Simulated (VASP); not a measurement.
# From one sheet to two: 1T-MgCl2 monolayer, part 2 of 5

What are the lattice, gap and band positions of 1T-MgCl2 monolayer, and what does a second sheet change?

VASP 6.6.1; optB86b-vdW; plane waves and PAW (Mg, Cl).

So far, gap on the k-mesh (eV): step 2 (relaxing the monolayer) 6.02.

### Step 3. A second relaxation

The plane waves were chosen for the start cell, so the relaxation is repeated from its end.

Contents of INCAR:

```
SYSTEM = MgCl2
PREC = Normal
ENCUT = 350
EDIFF = 1E-06
NELM = 120
ISMEAR = 0
SIGMA = 0.03
LREAL = .FALSE.
ALGO = Normal
GGA = MK
AGGAC = 0
LUSE_VDW = .TRUE.
PARAM1 = 0.1234
PARAM2 = 1
LASPH = .TRUE.
NBANDS = 14
LORBIT = 11
LWAVE = .FALSE.
LCHARG = .FALSE.
KPAR = 4
IBRION = 2
NSW = 30
ISIF = 3
EDIFFG = -0.015
POTIM = 0.4
IDIPOL = 3
LDIPOL = .TRUE.
DIPOL = 0.5 0.5 0.5
LATTICE_CONSTRAINTS = .TRUE. .TRUE. .FALSE.
```

Contents of POSCAR:

```
MgCl2
1.0
    3.6180665632      0.0000000000      0.0000000000
   -1.8090332816      3.1333375564      0.0000000000
    0.0000000000      0.0000000000     22.0000000000
Mg Cl
1 2
Direct
    0.0000000000      0.0000000000      0.5000000000
    0.3333333333      0.6666666667      0.4371407221
    0.6666666667      0.3333333333      0.5628592779
```

Contents of KPOINTS:

```
Automatic mesh
0
Gamma
9 9 1
0 0 0
```

PAW data sets: Mg and Cl (PBE family, release 64).

Launch:

```bash
> mpirun -np 4 vasp_std
```

The log of the run:

```text
[banner, memory and clock lines left out]
running    4 mpi-ranks, on    1 nodes
 distrk:  each k-point on    1 cores,    4 groups
 distr:  one band on    1 cores,    1 groups

 POSCAR found type information on POSCAR MgCl
 POSCAR found :  2 types and       3 ions
 [... a notice as in an earlier step ...]

 [... a notice as in an earlier step ...]

 LDA part: xc-table for (Slater+PW92), standard interpolation
 POSCAR, INCAR and KPOINTS ok, starting setup
 FFT: planning ... GRIDC
 FFT: planning ... GRID_SOFT
 FFT: planning ... GRID
 WAVECAR not read
 entering main loop
       N       E                     dE             d eps       ncg     rms          rms(c)
DAV:   1     0.122232601942E+03    0.12223E+03   -0.40883E+03   344   0.585E+02
DAV:   2     0.107155588636E+02   -0.11152E+03   -0.10243E+03   606   0.139E+02
DAV:   3    -0.595674811127E+01   -0.16672E+02   -0.16594E+02   456   0.676E+01
DAV:   4    -0.633053136106E+01   -0.37378E+00   -0.37354E+00   432   0.124E+01
DAV:   5    -0.633802186351E+01   -0.74905E-02   -0.74902E-02   462   0.177E+00    0.418E+00
DAV:   6    -0.604956854063E+01    0.28845E+00   -0.54909E-01   462   0.390E+00    0.298E+00
DAV:   7    -0.602995054628E+01    0.19618E-01   -0.18687E-01   426   0.231E+00    0.166E+00
DAV:   8    -0.603414696803E+01   -0.41964E-02   -0.14343E-02   432   0.924E-01    0.385E-01
DAV:   9    -0.603394009477E+01    0.20687E-03   -0.76687E-04   402   0.249E-01    0.140E-01
DAV:  10    -0.603412811881E+01   -0.18802E-03   -0.41691E-04   384   0.137E-01    0.386E-02
DAV:  11    -0.603413444535E+01   -0.63265E-05   -0.82153E-05   426   0.573E-02    0.131E-02
DAV:  12    -0.603415745912E+01   -0.23014E-04   -0.11220E-05   438   0.229E-02    0.101E-02
DAV:  13    -0.603416933493E+01   -0.11876E-04   -0.75478E-07   356   0.631E-03    0.233E-03
DAV:  14    -0.603418239452E+01   -0.13060E-04   -0.39966E-07   350   0.410E-03    0.764E-04
DAV:  15    -0.603418902013E+01   -0.66256E-05   -0.60735E-07   374   0.378E-03    0.124E-03
DAV:  16    -0.603419308328E+01   -0.40632E-05   -0.51975E-07   360   0.332E-03    0.592E-04
DAV:  17    -0.603419347960E+01   -0.39632E-06   -0.56103E-08   336   0.113E-03
   1 F= -.60341935E+01 E0= -.60341935E+01  d E =-.603419E+01
 curvature:   0.00 expect dE= 0.000E+00 dE for cont linesearch  0.000E+00
 trial: gam= 0.00000 g(F)=  0.989E-05 g(S)=  0.405E-04 ort = 0.000E+00 (trialstep = 0.100E+01)
 search vector abs. value=  0.504E-04
 reached required accuracy - stopping structural energy minimisation
```

Run time: 39 s. Hardware: 4 MPI ranks of Intel Xeon Platinum 8488C (Sapphire Rapids), shared host; peak memory 1.6 GiB; 2.5 min of CPU time.

OUTCAR, selected parts (step 3):

```text
  LATTYP: Found a hexagonal cell.
 ALAT       =     3.6180665632
 C/A-ratio  =     6.0805957037

The static configuration has the point symmetry D_3d.

 Found     12 irreducible k-points:

   ENCUT  =  350.0 eV  25.72 Ry    5.07 a.u.   5.52  5.52 33.56*2*pi/ulx,y,z

   NELECT =      16.0000    total number of electrons

 E-fermi :  -5.9521

 k-point     1 :       0.0000    0.0000    0.0000
  band No.  band energies     occupation
    ...
      4      -6.4846      2.00000
      5      -6.4846      2.00000
      6      -6.4700      2.00000
      7      -6.1196      2.00000
      8      -6.1196      2.00000
      9      -0.0970      0.00000
     10       1.0521      0.00000
     11       1.6092      0.00000
     12       1.6715      0.00000
     13       2.1717      0.00000
    ...

 k-point     2 :       0.1111   -0.0000    0.0000
  band No.  band energies     occupation
    ...
      4      -6.9564      2.00000
      5      -6.5819      2.00000
      6      -6.4545      2.00000
      7      -6.3261      2.00000
      8      -6.1583      2.00000
      9       0.3047      0.00000
     10       1.3202      0.00000
     11       1.8500      0.00000
     12       1.9334      0.00000
     13       2.3390      0.00000
    ...

Total vdW correction in eV:      3.8149013

  Total        0.0396854      0.0396854     -0.0541840      0.0000000      0.0000000     -0.0000000
  in kB        0.2549381      0.2549381     -0.3480767      0.0000000      0.0000000     -0.0000000
  external PRESSURE =       0.0539331 kB  Pullay stress =       0.0000000 kB

  energy-cutoff  :      350.00
  volume of cell :      249.41
      direct lattice vectors                 reciprocal lattice vectors
     3.618066563  0.000000000  0.000000000     0.276390714  0.159574253  0.000000000
    -1.809033282  3.133337556  0.000000000     0.000000000  0.319148506  0.000000000
     0.000000000  0.000000000 22.000000000     0.000000000  0.000000000  0.045454545

 POSITION                                       TOTAL-FORCE (eV/Angst)
 -----------------------------------------------------------------------------------
      0.00000      0.00000     11.00000        -0.000000      0.000000      0.000000
     -0.00000      2.08889      9.61710        -0.000000      0.000000      0.011317
      1.80903      1.04445     12.38290         0.000000      0.000000     -0.011317
 -----------------------------------------------------------------------------------
    total drift:                               -0.000000      0.000000      0.000000

  FREE ENERGIE OF THE ION-ELECTRON SYSTEM (eV)
  ---------------------------------------------------
  free  energy   TOTEN  =        -6.0341934796 eV

  energy  without entropy=       -6.0341934796  energy(sigma->0) =       -6.03419348

Total vdW correction in eV:      3.8148958

 vacuum level on the upper side and lower side of the slab         1.911         1.911

[... 6 parts as in an earlier step ...]

[... 7 further parts left out ...]
```

CONTCAR:

```
MgCl2
   1.00000000000000
     3.6180665632000002    0.0000000000000000    0.0000000000000000
    -1.8090332816000001    3.1333375563999999    0.0000000000000000
     0.0000000000000000    0.0000000000000000   22.0000000000000000
  Mg              Cl
     1     2
Direct
     0.0000000000000000    0.0000000000000000    0.5000000000000000
     0.3333333332999970    0.6666666667000030    0.4371407220999970
     0.6666666667000030    0.3333333332999970    0.5628592779000030
```

Little changed from the start: no atom moved by 0.005 Å and no cell edge by 0.1 %.

Numbers from this step:

```yaml
electronic_steps: 17
free_energy_toten: -6.034 eV
fermi_energy: -5.952 eV
gap_on_the_k_mesh: 6.023 eV
least_direct_gap_on_the_k_mesh: 6.023 eV
```

The start already met the threshold, so nothing moved.

### Step 4. Potential and states of the slab

A static run writes the electrostatic potential without exchange and correlation (LVHAR), which is flat in the vacuum and gives the level to count from. The dipole correction cancels the field that unlike faces would set up across the vacuum.

Contents of INCAR:

```
SYSTEM = MgCl2
PREC = Normal
ENCUT = 350
EDIFF = 1E-06
NELM = 120
ISMEAR = 0
SIGMA = 0.03
LREAL = .FALSE.
ALGO = Fast
GGA = MK
AGGAC = 0
LUSE_VDW = .TRUE.
PARAM1 = 0.1234
PARAM2 = 1
LASPH = .TRUE.
NBANDS = 14
LORBIT = 11
LWAVE = .FALSE.
LCHARG = .TRUE.
IDIPOL = 3
LDIPOL = .TRUE.
DIPOL = 0.5 0.5 0.5
LVHAR = .TRUE.
LVACPOTAV = .TRUE.
NEDOS = 1500
LELF = .TRUE.
```

POSCAR is that of step 3.

KPOINTS is that of step 3.

Contents of KPOINTS_OPT:

```
Line mode
14
Line-mode
Reciprocal
  0.00000000   0.00000000   0.00000000 GAMMA
  0.50000000   0.00000000   0.00000000 M

  0.50000000   0.00000000   0.00000000 M
  0.33333333   0.33333333   0.00000000 K

  0.33333333   0.33333333   0.00000000 K
  0.00000000   0.00000000   0.00000000 GAMMA
```

Launch:

```bash
> mpirun -np 4 vasp_std
```

The log of the run:

```text
[banner, memory and clock lines left out]
running    4 mpi-ranks, on    1 nodes
 distrk:  each k-point on    4 cores,    1 groups
 distr:  one band on    1 cores,    4 groups

 POSCAR found type information on POSCAR MgCl
 POSCAR found :  2 types and       3 ions
 [... a notice as in an earlier step ...]

 [... a notice as in an earlier step ...]

 LDA part: xc-table for (Slater+PW92), standard interpolation
|                                                                             |
|           W    W    AA    RRRRR   N    N  II  N    N   GGGG   !!!           |
|           W    W   A  A   R    R  NN   N  II  NN   N  G    G  !!!           |
|           W    W  A    A  R    R  N N  N  II  N N  N  G       !!!           |
|           W WW W  AAAAAA  RRRRR   N  N N  II  N  N N  G  GGG   !            |
|           WW  WW  A    A  R   R   N   NN  II  N   NN  G    G                |
|           W    W  A    A  R    R  N    N  II  N    N   GGGG   !!!           |
|                                                                             |
|     The number of bands has been changed from the values supplied in        |
|     The orbitals not found in the WAVECAR file will be initialized with     |
|     random numbers, which is usually adequate. For correlated               |
|     calculations, however, you should redo the groundstate calculation.     |
|     I found NBANDS = 14. Now, NBANDS = 16.                                  |
|                                                                             |

 POSCAR, INCAR and KPOINTS ok, starting setup
 FFT: planning ... GRIDC
 FFT: planning ... GRID_SOFT
 FFT: planning ... GRID
 WAVECAR not read
 entering main loop
       N       E                     dE             d eps       ncg     rms          rms(c)
DAV:   1     0.121958415107E+03    0.12196E+03   -0.39969E+03   384   0.510E+02
DAV:   2     0.106013654907E+02   -0.11136E+03   -0.10037E+03   672   0.124E+02
DAV:   3    -0.599674604667E+01   -0.16598E+02   -0.16498E+02   496   0.599E+01
DAV:   4    -0.633185270511E+01   -0.33511E+00   -0.33472E+00   568   0.106E+01
DAV:   5    -0.633808986144E+01   -0.62372E-02   -0.62367E-02   528   0.146E+00    0.417E+00
RMM:   6    -0.604682656132E+01    0.29126E+00   -0.46611E-01   483   0.304E+00    0.295E+00
RMM:   7    -0.603486996567E+01    0.11957E-01   -0.33132E-01   510   0.262E+00    0.158E+00
RMM:   8    -0.603604511026E+01   -0.11751E-02   -0.44099E-02   467   0.112E+00    0.483E-01
RMM:   9    -0.603401461028E+01    0.20305E-02   -0.42929E-03   508   0.368E-01    0.114E-01
RMM:  10    -0.603406517242E+01   -0.50562E-04   -0.98411E-04   500   0.177E-01    0.631E-02
RMM:  11    -0.603413392232E+01   -0.68750E-04   -0.37387E-04   549   0.102E-01    0.411E-02
RMM:  12    -0.603415008236E+01   -0.16160E-04   -0.10544E-04   551   0.576E-02    0.584E-03
RMM:  13    -0.603417442841E+01   -0.24346E-04   -0.26705E-05   556   0.310E-02    0.512E-03
RMM:  14    -0.603417529651E+01   -0.86809E-06   -0.97446E-06   560   0.172E-02
|                                                                             |
|           W    W    AA    RRRRR   N    N  II  N    N   GGGG   !!!           |
|           W    W   A  A   R    R  NN   N  II  NN   N  G    G  !!!           |
|           W    W  A    A  R    R  N N  N  II  N N  N  G       !!!           |
|           W WW W  AAAAAA  RRRRR   N  N N  II  N  N N  G  GGG   !            |
|           WW  WW  A    A  R   R   N   NN  II  N   NN  G    G                |
|           W    W  A    A  R    R  N    N  II  N    N   GGGG   !!!           |
|                                                                             |
|     Did not find any points to average over, which means that no vacuum     |
|     field-free region was found. Please increase the size of  your cell     |
|     in the dimension of the dipole correction to obtain accurate            |
|     workfunction values.                                                    |
|                                                                             |

   1 F= -.60341753E+01 E0= -.60341753E+01  d E =-.114098E-10
 Start KPOINTS_OPT (optional k-point list driver)
k-point batch [1-12\42]
       N       E                     dE             ncg
DAV:   1    -0.550217463388E+03   -0.24069E+04      384
DAV:   2    -0.173809123829E+04   -0.11879E+04      640
DAV:   3    -0.193424987283E+04   -0.19616E+03      520
DAV:   4    -0.193811282562E+04   -0.38630E+01      528
DAV:   5    -0.193820135267E+04   -0.88527E-01      536
DAV:   6    -0.193820482707E+04   -0.34744E-02      552
DAV:   7    -0.193820498862E+04   -0.16155E-03      520
DAV:   8    -0.193820499389E+04   -0.52706E-05      544
DAV:   9    -0.193820499410E+04   -0.20537E-06      448
[...]
k-point batch [37-42\42]
       N       E                     dE             ncg
DAV:   1     0.163541497295E+04   -0.59453E+03      192
DAV:   2     0.107901314304E+04   -0.55640E+03      312
DAV:   3     0.978943385201E+03   -0.10007E+03      224
DAV:   4     0.977216884136E+03   -0.17265E+01      288
DAV:   5     0.977172302824E+03   -0.44581E-01      248
DAV:   6     0.977170844029E+03   -0.14588E-02      288
DAV:   7     0.977170777585E+03   -0.66444E-04      248
DAV:   8     0.977170774335E+03   -0.32499E-05      272
DAV:   9     0.977170774202E+03   -0.13343E-06      232
```

Wall time 18 s (4 MPI ranks); peak memory 0.92 GiB.

OUTCAR, selected parts (step 4):

```text
The static configuration has the point symmetry D_3d.

 Found     12 irreducible k-points:

   k-points           NKPTS =     12   k-points in BZ     NKDIM =     12   number of bands    NBANDS=     16

   NELECT =      16.0000    total number of electrons

 dipolmoment           0.000000      0.000000     -0.000000 electrons x Angstroem

 E-fermi :  -5.9949

 k-point     1 :       0.0000    0.0000    0.0000
  band No.  band energies     occupation
    ...
      4      -6.4851      2.00000
      5      -6.4851      2.00000
      6      -6.4705      2.00000
      7      -6.1201      2.00000
      8      -6.1200      2.00000
      9      -0.0968      0.00000
     10       1.0453      0.00000
     11       1.5602      0.00000
     12       1.5754      0.00000
     13       2.1230      0.00000
    ...

 k-point     2 :       0.1111   -0.0000    0.0000
  band No.  band energies     occupation
    ...
      4      -6.9570      2.00000
      5      -6.5824      2.00000
      6      -6.4550      2.00000
      7      -6.3265      2.00000
      8      -6.1587      2.00000
      9       0.3050      0.00000
     10       1.3079      0.00000
     11       1.7479      0.00000
     12       1.9042      0.00000
     13       2.2857      0.00000
    ...

Total vdW correction in eV:      3.8147967

  Total        0.0269335      0.0269335     -0.0673294     -0.0000000      0.0000000     -0.0000000
  in kB        0.1730203      0.1730203     -0.4325230     -0.0000000      0.0000000     -0.0000000
  external PRESSURE =      -0.0288275 kB  Pullay stress =       0.0000000 kB

 POSITION                                       TOTAL-FORCE (eV/Angst)
 -----------------------------------------------------------------------------------
      0.00000      0.00000     11.00000         0.000000     -0.000000      0.000000
     -0.00000      2.08889      9.61710         0.000000      0.000000      0.007996
      1.80903      1.04445     12.38290        -0.000000     -0.000000     -0.007996
 -----------------------------------------------------------------------------------
    total drift:                               -0.000000      0.000000      0.000000

  FREE ENERGIE OF THE ION-ELECTRON SYSTEM (eV)
  ---------------------------------------------------
  free  energy   TOTEN  =        -6.0341752965 eV

  energy  without entropy=       -6.0341752965  energy(sigma->0) =       -6.03417530

Total vdW correction in eV:      3.8149292

 vacuum level on the upper side and lower side of the slab         2.214         2.214

[... 8 parts as in an earlier step ...]

[... 5 further parts left out ...]
```

Numbers from this step:

```yaml
electronic_steps: 14
fermi_energy: -5.995 eV
least_gap_on_mesh_and_path: 6.023 eV
least_direct_gap_on_mesh_and_path: 6.023 eV
vacuum_levels: 2.214, 2.214 eV
ionisation_potentials_of_the_upper_and_lower_face: 8.334, 8.334 eV
electron_affinities_of_the_upper_and_lower_face: 2.311, 2.311 eV
```

The electronic bands at the labelled points (eV, zero at the valence-band top; v1 is the highest filled band, c1 the lowest empty one):

```tsv
point	v4	v3	v2	v1	c1	c2	c3	c4
Γ	-0.37	-0.35	0.00	0.00	6.02	7.18	7.73	7.74
0.46 of the way	-0.96	-0.70	-0.21	-0.16	7.29	7.85	8.24	8.72
M	-1.04	-0.99	-0.47	-0.39	7.03	8.10	8.59	10.01
0.46 of the way	-1.54	-1.09	-0.59	-0.40	7.57	8.74	9.02	10.29
K	-2.22	-1.53	-0.51	-0.51	8.04	9.52	9.52	10.53
0.46 of the way	-1.45	-0.72	-0.58	-0.20	7.96	8.35	8.43	9.41
Γ	-0.37	-0.35	0.00	0.00	6.02	7.18	7.73	7.74
```

Of the projections kept (Mg, Cl), the largest for each band there; the rest of the weight can lie on other orbitals:

```tsv
point	v4	v3	v2	v1	c1	c2	c3	c4
Γ	Cl 0.98	Cl 0.99	Cl 0.98	Cl 0.98	Cl 0.61	Cl 0.70	Mg 0.57	Cl 0.62
M	Cl 0.96	Cl 0.97	Cl 0.99	Cl 0.99	Mg 0.74	Cl 0.61	Mg 0.53	Mg 0.85
K	Cl 0.96	Cl 0.96	Cl 0.99	Cl 0.99	Mg 0.61	Cl 0.64	Cl 0.64	Cl 0.71
Γ	Cl 0.98	Cl 0.99	Cl 0.98	Cl 0.98	Cl 0.61	Cl 0.70	Mg 0.57	Cl 0.62
```

Zero at the Fermi level. Table of planar average of the electrostatic potential by height:

```tsv
height (Å)	planar average of the electrostatic potential (eV)
0	8.21
1	8.21
2	8.21
3	8.21
4	8.21
5	8.21
6	8.21
7	8.20
8	8.02
9	2.50
10	-4.88
11	-1.69
12	-4.88
13	2.50
14	8.02
15	8.20
16	8.21
17	8.21
18	8.21
19	8.21
20	8.21
21	8.21
```

Density of states in the PAW spheres, an atom over height of the layer and energy from the Fermi level.

Values in states/eV, 22 rows by 3 columns, each cell a mean:
```
0.00 0.00 0.00
0.15 0.00 0.15
2.61 0.07 2.61
1.52 0.05 1.52
1.34 0.08 1.34
0.90 0.07 0.90
0.42 0.04 0.42
0.75 0.09 0.75
1.08 0.20 1.08
0.34 0.08 0.34
0.01 0.00 0.01
0.00 0.00 0.00
0.00 0.00 0.00
0.00 0.00 0.00
0.00 0.00 0.00
0.00 0.00 0.00
0.00 0.00 0.00
0.00 0.00 0.00
0.00 0.00 0.00
0.00 0.00 0.00
0.00 0.00 0.00
0.00 0.00 0.00
```
Columns: height of the layer (Å) from 9.6 to 12.4; rows upwards: energy from the Fermi level (eV) from -7.9 to 0.5.

Valence density in the ca plane at fractional y = 0.000, with atoms of Mg within 0.2 Å of it. It is the smooth field of the valence electrons, not physical close to the nuclei.

Ten even steps from '0' (0.00 e/Å³) to '9' (0.41 e/Å³), each cell a mean:
```
00000000000000000000111000111000000000000000
00000000000000000001222111222100000000000000
00000000000000000013554222455310000000000000
00000000000000000136885323588631000000000000
00000000000000000137996323699631000000000000
00000000000000000125774223577420000000000000
00000000000000000012343212343210000000000000
00000000000000000001121101121100000000000000
00000000000000000000110000011000000000000000
```
Columns run along c (16.0 Å, from fractional 0.10 to 0.83 of the cell), rows up along a (3.6 Å). Atoms in or near the plane, at fractional coordinates: Mg at (0.50, 0.00).

ELF in the ca plane at fractional y = 0.000, with atoms of Mg within 0.2 Å of it. It is the smooth field of the valence electrons, not physical close to the nuclei.

Values, 5 rows by 16 columns, each cell a mean:
```
0.00 0.00 0.00 0.00 0.05 0.00 0.04 0.15 0.08 0.11 0.14 0.03 0.00 0.00 0.00 0.00
0.00 0.00 0.00 0.00 0.02 0.04 0.35 0.65 0.33 0.42 0.63 0.28 0.03 0.01 0.00 0.00
0.00 0.00 0.00 0.00 0.03 0.08 0.52 0.77 0.37 0.47 0.77 0.44 0.06 0.03 0.00 0.00
0.00 0.00 0.00 0.00 0.01 0.03 0.24 0.53 0.27 0.35 0.50 0.19 0.02 0.03 0.00 0.00
0.00 0.00 0.00 0.00 0.00 0.00 0.02 0.08 0.03 0.05 0.07 0.01 0.00 0.03 0.00 0.00
```
Columns run along c (16.0 Å, from fractional 0.10 to 0.83 of the cell), rows up along a (3.6 Å). Atoms in or near the plane, at fractional coordinates: Mg at (0.50, 0.00).

The map of layer states is cut here 0.5 eV above the Fermi level, so it leaves out the states above that.

The vacuum level lies 8.33 eV above the highest filled level at the upper face; both faces agree, as the slab has next to no dipole.

The program found no field-free point at its default tolerance, but its printed level agrees with the flat part of the planar average.

[end of part 2 of 5]

[Lines on the potential files, build, host, timing and source positions are cut from VASP's logs without a mark.]

[Logs are printed without paths, hosts, clocks, repeated set-up lines and the standing remarks that a program may print on its own settings, such as how far it seeks lower states.]

[Hosts, paths, dates, database ids (printed as entryN), source tags and the programs' standing remarks are cut or masked in the printed files.]

[Runs that stopped without an error message from VASP are left out.]

[In band tables of VASP the shares of atoms and orbitals are scaled to a sum of 1 inside the atoms' spheres.]
